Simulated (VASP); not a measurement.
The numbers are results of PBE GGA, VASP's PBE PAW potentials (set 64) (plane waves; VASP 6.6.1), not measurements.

A VASP calculation is set up with these files.

### KPOINTS
```
Automatic mesh
0
Gamma
5 8 1
0 0 0
```

INCAR:
```
# general
SYSTEM = BN(100) slab
PREC   = Normal
ENCUT  = 450
LREAL  = Auto
LASPH  = .TRUE.

# electronic loop
EDIFF  = 1E-5
NELM   = 100
NELMIN = 4
ALGO   = Normal

# smearing
ISMEAR = 0
SIGMA  = 0.05

# functional
GGA    = PE

# ions
IBRION = 2
NSW    = 50
ISIF   = 2
EDIFFG = -0.03

# output
LWAVE  = .TRUE.
LCHARG = .FALSE.

# other
LDIPOL = .TRUE.
IDIPOL = 3
DIPOL  = 0.5 0.5 0.5
```

### POSCAR
```
BN(100) slab
1
    4.2253909679     0.0000000000     0.0000000000
    0.0000000000     2.5550770556     0.0000000000
    0.0000000000     0.0000000000    26.0936733288
B N
10 10
Direct
  0.0000000000   0.0000000000   0.6837350000
  0.5000000000   0.5000000000   0.6554680000
  0.0000000000   0.5000000000   0.5989340000
  0.5000000000   0.0000000000   0.5706670000
  0.0000000000   0.0000000000   0.5141330000
  0.5000000000   0.5000000000   0.4858670000
  0.0000000000   0.5000000000   0.4293330000
  0.5000000000   0.0000000000   0.4010660000
  0.0000000000   0.0000000000   0.3445320000
  0.5000000000   0.5000000000   0.3162650000
  0.3750000000   0.0000000000   0.6837350000
  0.8750000000   0.5000000000   0.6554680000
  0.3750000000   0.5000000000   0.5989340000
  0.8750000000   0.0000000000   0.5706670000
  0.3750000000   0.0000000000   0.5141330000
  0.8750000000   0.5000000000   0.4858670000
  0.3750000000   0.5000000000   0.4293330000
  0.8750000000   0.0000000000   0.4010660000
  0.3750000000   0.0000000000   0.3445320000
  0.8750000000   0.5000000000   0.3162650000
```

POTCAR, in this order: B N (PBE.64 set). Program: vasp_std.

What VASP printed:

### OSZICAR
```
...
   7 F= -.17156698E+03 E0= -.17156698E+03  d E =-.400684E-01
       N       E                     dE             d eps       ncg     rms          rms(c)
DAV:   1    -0.171570684396E+03   -0.37082E-02   -0.85088E-01  1533   0.449E+00    0.182E-01
DAV:   2    -0.171571498092E+03   -0.81370E-03   -0.14887E-02  1838   0.599E-01    0.118E-01
DAV:   3    -0.171571298169E+03    0.19992E-03   -0.94597E-04  1868   0.193E-01    0.689E-02
DAV:   4    -0.171571256822E+03    0.41347E-04   -0.26592E-04  1948   0.963E-02    0.289E-02
DAV:   5    -0.171571256131E+03    0.69085E-06   -0.56137E-05  1876   0.574E-02
   8 F= -.17157126E+03 E0= -.17157126E+03  d E =-.427841E-02
       N       E                     dE             d eps       ncg     rms          rms(c)
DAV:   1    -0.171571258655E+03   -0.18327E-05   -0.64844E-04  1617   0.127E-01    0.104E-02
DAV:   2    -0.171571258418E+03    0.23703E-06   -0.11419E-05  1321   0.192E-02    0.761E-03
DAV:   3    -0.171571258811E+03   -0.39295E-06   -0.50979E-06  1102   0.138E-02    0.255E-03
DAV:   4    -0.171571258992E+03   -0.18181E-06   -0.12963E-06  1088   0.771E-03
   9 F= -.17157126E+03 E0= -.17157126E+03  d E =-.428127E-02
       N       E                     dE             d eps       ncg     rms          rms(c)
DAV:   1    -0.171572351309E+03   -0.10925E-02   -0.51560E-01  1538   0.348E+00    0.128E-01
DAV:   2    -0.171572835100E+03   -0.48379E-03   -0.88911E-03  1865   0.420E-01    0.852E-02
DAV:   3    -0.171572737439E+03    0.97660E-04   -0.35837E-04  1884   0.101E-01    0.515E-02
DAV:   4    -0.171572708763E+03    0.28676E-04   -0.17034E-04  1806   0.683E-02    0.161E-02
DAV:   5    -0.171572710400E+03   -0.16372E-05   -0.28311E-05  1436   0.284E-02
  10 F= -.17157271E+03 E0= -.17157271E+03  d E =-.145141E-02
       N       E                     dE             d eps       ncg     rms          rms(c)
DAV:   1    -0.171572716455E+03   -0.76915E-05   -0.25023E-03  1550   0.243E-01    0.888E-03
DAV:   2    -0.171572717264E+03   -0.80952E-06   -0.46364E-05  1596   0.311E-02    0.736E-03
DAV:   3    -0.171572716504E+03    0.76003E-06   -0.28422E-06   934   0.902E-03    0.459E-03
DAV:   4    -0.171572716269E+03    0.23555E-06   -0.16892E-06  1027   0.699E-03
  11 F= -.17157272E+03 E0= -.17157272E+03  d E =-.145728E-02
       N       E                     dE             d eps       ncg     rms          rms(c)
DAV:   1    -0.171573407224E+03   -0.69072E-03   -0.40858E-01  1530   0.314E+00    0.118E-01
DAV:   2    -0.171573906022E+03   -0.49880E-03   -0.71290E-03  1905   0.375E-01    0.765E-02
DAV:   3    -0.171573819041E+03    0.86981E-04   -0.20738E-04  1865   0.806E-02    0.438E-02
DAV:   4    -0.171573788758E+03    0.30283E-04   -0.16061E-04  1780   0.705E-02    0.110E-02
DAV:   5    -0.171573789715E+03   -0.95688E-06   -0.31103E-05  1417   0.299E-02
  12 F= -.17157379E+03 E0= -.17157379E+03  d E =-.107345E-02
       N       E                     dE             d eps       ncg     rms          rms(c)
DAV:   1    -0.171573789467E+03   -0.70888E-06   -0.53059E-06  1080   0.124E-02    0.637E-03
DAV:   2    -0.171573789254E+03    0.21254E-06   -0.20465E-06  1037   0.897E-03    0.383E-03
DAV:   3    -0.171573789873E+03   -0.61877E-06   -0.16573E-06  1052   0.747E-03    0.111E-03
DAV:   4    -0.171573790489E+03   -0.61559E-06   -0.47434E-07  1038   0.378E-03
  13 F= -.17157379E+03 E0= -.17157379E+03  d E =-.107422E-02
       N       E                     dE             d eps       ncg     rms          rms(c)
DAV:   1    -0.171574001748E+03   -0.21188E-03   -0.19591E-01  1530   0.217E+00    0.834E-02
DAV:   2    -0.171574269367E+03   -0.26762E-03   -0.34801E-03  1884   0.265E-01    0.532E-02
DAV:   3    -0.171574231109E+03    0.38257E-04   -0.94821E-05  1868   0.665E-02    0.317E-02
DAV:   4    -0.171574218260E+03    0.12849E-04   -0.10147E-04  1825   0.696E-02    0.789E-03
DAV:   5    -0.171574220826E+03   -0.25657E-05   -0.35657E-05  1379   0.307E-02
  14 F= -.17157422E+03 E0= -.17157422E+03  d E =-.430337E-03
       N       E                     dE             d eps       ncg     rms          rms(c)
DAV:   1    -0.171574240955E+03   -0.22695E-04   -0.94798E-03  1530   0.478E-01    0.174E-02
DAV:   2    -0.171574251899E+03   -0.10944E-04   -0.15940E-04  1806   0.584E-02    0.129E-02
DAV:   3    -0.171574249950E+03    0.19490E-05   -0.51266E-06  1144   0.164E-02    0.773E-03
DAV:   4    -0.171574249875E+03    0.74593E-07   -0.63265E-06  1104   0.184E-02
  15 F= -.17157425E+03 E0= -.17157425E+03  d E =-.459387E-03
       N       E                     dE             d eps       ncg     rms          rms(c)
DAV:   1    -0.171574510107E+03   -0.26016E-03   -0.46365E-02  1530   0.103E+00    0.423E-02
DAV:   2    -0.171574576785E+03   -0.66678E-04   -0.90054E-04  1921   0.138E-01    0.277E-02
DAV:   3    -0.171574570788E+03    0.59966E-05   -0.35956E-05  1548   0.322E-02    0.182E-02
DAV:   4    -0.171574568101E+03    0.26873E-05   -0.12140E-05  1045   0.175E-02
  16 F= -.17157457E+03 E0= -.17157457E+03  d E =-.318226E-03
       N       E                     dE             d eps       ncg     rms          rms(c)
DAV:   1    -0.171574611459E+03   -0.40670E-04   -0.68482E-02  1530   0.125E+00    0.543E-02
DAV:   2    -0.171574709347E+03   -0.97888E-04   -0.13473E-03  1929   0.170E-01    0.343E-02
DAV:   3    -0.171574701843E+03    0.75038E-05   -0.63722E-05  1795   0.417E-02    0.218E-02
DAV:   4    -0.171574698181E+03    0.36623E-05   -0.13205E-05  1133   0.186E-02
  17 F= -.17157470E+03 E0= -.17157470E+03  d E =-.448305E-03
       N       E                     dE             d eps       ncg     rms          rms(c)
DAV:   1    -0.171574849185E+03   -0.14734E-03   -0.26589E-02  1536   0.761E-01    0.297E-02
DAV:   2    -0.171574882446E+03   -0.33261E-04   -0.44225E-04  1846   0.898E-02    0.181E-02
DAV:   3    -0.171574878701E+03    0.37454E-05   -0.10388E-05  1267   0.210E-02    0.116E-02
DAV:   4    -0.171574877554E+03    0.11467E-05   -0.94120E-06  1203   0.211E-02
  18 F= -.17157488E+03 E0= -.17157488E+03  d E =-.179374E-03
       N       E                     dE             d eps       ncg     rms          rms(c)
DAV:   1    -0.171574934312E+03   -0.55611E-04   -0.18541E-01  1530   0.201E+00    0.740E-02
DAV:   2    -0.171575160982E+03   -0.22667E-03   -0.30590E-03  1838   0.236E-01    0.479E-02
DAV:   3    -0.171575132866E+03    0.28116E-04   -0.76478E-05  1809   0.550E-02    0.315E-02
DAV:   4    -0.171575120362E+03    0.12505E-04   -0.53762E-05  1702   0.529E-02    0.948E-03
DAV:   5    -0.171575123051E+03   -0.26889E-05   -0.22902E-05  1326   0.232E-02
  19 F= -.17157512E+03 E0= -.17157512E+03  d E =-.424870E-03
       N       E                     dE             d eps       ncg     rms          rms(c)
DAV:   1    -0.171575121809E+03   -0.14473E-05   -0.10747E-02  1530   0.485E-01    0.195E-02
DAV:   2    -0.171575136409E+03   -0.14600E-04   -0.18348E-04  1852   0.576E-02    0.115E-02
DAV:   3    -0.171575135196E+03    0.12128E-05   -0.40348E-06  1076   0.136E-02    0.727E-03
DAV:   4    -0.171575134882E+03    0.31447E-06   -0.39363E-06  1188   0.143E-02
  20 F= -.17157513E+03 E0= -.17157513E+03  d E =-.436701E-03
       N       E                     dE             d eps       ncg     rms          rms(c)
DAV:   1    -0.171575206427E+03   -0.71231E-04   -0.97209E-03  1530   0.477E-01    0.203E-02
DAV:   2    -0.171575219043E+03   -0.12616E-04   -0.19187E-04  1900   0.631E-02    0.133E-02
DAV:   3    -0.171575216441E+03    0.26028E-05   -0.51788E-06  1116   0.161E-02    0.834E-03
DAV:   4    -0.171575215656E+03    0.78422E-06   -0.81210E-06  1099   0.182E-02
  21 F= -.17157522E+03 E0= -.17157522E+03  d E =-.807747E-04
```

### OUTCAR
```
------------------------ aborting loop because EDIFF is reached ----------------------------------------
  FORCE on cell =-STRESS in cart. coord.  units (eV):
  Direction    XX          YY          ZZ          XY          YZ          ZX
  --------------------------------------------------------------------------------------
  Total       -0.3884778     -0.6505239     -1.4618148      0.0000000      0.0000000      0.0000000
  in kB       -2.2093814     -3.6997101     -8.3137470      0.0000000      0.0000000      0.0000000
  external PRESSURE =      -4.7409462 kB  Pullay stress =       0.0000000 kB
  volume of cell :      281.71
      direct lattice vectors                 reciprocal lattice vectors
     4.225390968  0.000000000  0.000000000     0.236664490  0.000000000  0.000000000
     0.000000000  2.555077056  0.000000000     0.000000000  0.391377629  0.000000000
     0.000000000  0.000000000 26.093673329     0.000000000  0.000000000  0.038323466
 POSITION                                       TOTAL-FORCE (eV/Angst)
 -----------------------------------------------------------------------------------
      0.12553      0.00000     17.61697         0.004987      0.000000      0.005547
      2.08630      1.27754     17.21664        -0.001292      0.000000     -0.016436
      0.02127      1.27754     15.60454         0.000046      0.000000      0.007488
      2.10420      0.00000     14.90155         0.004865      0.000000     -0.002160
      0.00202      0.00000     13.41283        -0.002235      0.000000      0.017096
      2.11472      1.27754     12.68084        -0.002235      0.000000     -0.017096
      4.21690      1.27754     11.19212         0.004865      0.000000      0.002160
      2.13396      0.00000     10.48913         0.000046      0.000000     -0.007488
      4.19900      0.00000      8.87703        -0.001292      0.000000      0.016436
      2.23823      1.27754      8.47670         0.004987      0.000000     -0.005547
      1.50937      0.00000     17.78653        -0.005914      0.000000      0.001861
      3.66725      1.27754     17.20124        -0.003418      0.000000     -0.012930
      1.58123      1.27754     15.61637        -0.000021      0.000000      0.005354
      3.69377      0.00000     14.90732         0.000670      0.000000      0.013081
      1.58244      0.00000     13.40701         0.002312      0.000000     -0.001034
      3.69513      1.27754     12.68666         0.002312      0.000000      0.001034
      1.58107      1.27754     11.18636         0.000670      0.000000     -0.013081
      3.69392      0.00000     10.47731        -0.000021      0.000000     -0.005354
      1.55456      0.00000      8.89243        -0.003418      0.000000      0.012930
      3.62207      1.27754      8.30714        -0.005914      0.000000     -0.001861
 -----------------------------------------------------------------------------------
    total drift:                                0.018214     -0.000000     -0.000009
  FREE ENERGIE OF THE ION-ELECTRON SYSTEM (eV)
  ---------------------------------------------------
  free  energy   TOTEN  =      -171.5752156564 eV

  energy  without entropy=     -171.5752156564  energy(sigma->0) =     -171.57521566

 reached required accuracy - stopping structural energy minimisation
```
(Selected blocks of OUTCAR.)

### CONTCAR
```
BN(100) slab
   1.00000000000000
     4.2253909679000001    0.0000000000000000    0.0000000000000000
     0.0000000000000000    2.5550770556000000    0.0000000000000000
     0.0000000000000000    0.0000000000000000   26.0936733288000013
  B               N
    10    10
Direct
     0.0297092675208067    0.0000000000000000    0.6751434123354296
     0.4937539909801927    0.5000000000000000    0.6598014077715859
     0.0050329763604812    0.5000000000000000    0.5980200686423939
     0.4979898923690821    0.0000000000000000    0.5710790309309538
     0.0004786867559756    0.0000000000000000    0.5140262342797040
     0.5004786867559755    0.5000000000000000    0.4859737657202962
     0.9979898923690819    0.5000000000000000    0.4289209690690460
     0.5050329763604811    0.0000000000000000    0.4019799313576061
     0.9937539909801927    0.0000000000000000    0.3401985922284141
     0.5297092675208067    0.5000000000000000    0.3248565876645702
     0.3572152022304433    0.0000000000000000    0.6816415382158237
     0.8679088013940744    0.5000000000000000    0.6592112825563082
     0.3742199906518088    0.5000000000000000    0.5984733527230701
     0.8741842883353527    0.0000000000000000    0.5713000633640608
     0.3745069034017826    0.0000000000000000    0.5138030340652840
     0.8745069034017826    0.5000000000000000    0.4861969659347158
     0.3741842883353524    0.5000000000000000    0.4286999366359391
     0.8742199906518089    0.0000000000000000    0.4015266472769299
     0.3679088013940746    0.0000000000000000    0.3407887174436919
     0.8572152022304436    0.5000000000000000    0.3183584617841764
```

At this cut-off the stress carries a Pulay error, which pulls relaxed volumes low.

The cell is a thin slab with vacuum, built from BN (wurtzite, a metastable high-pressure form): (100) face.
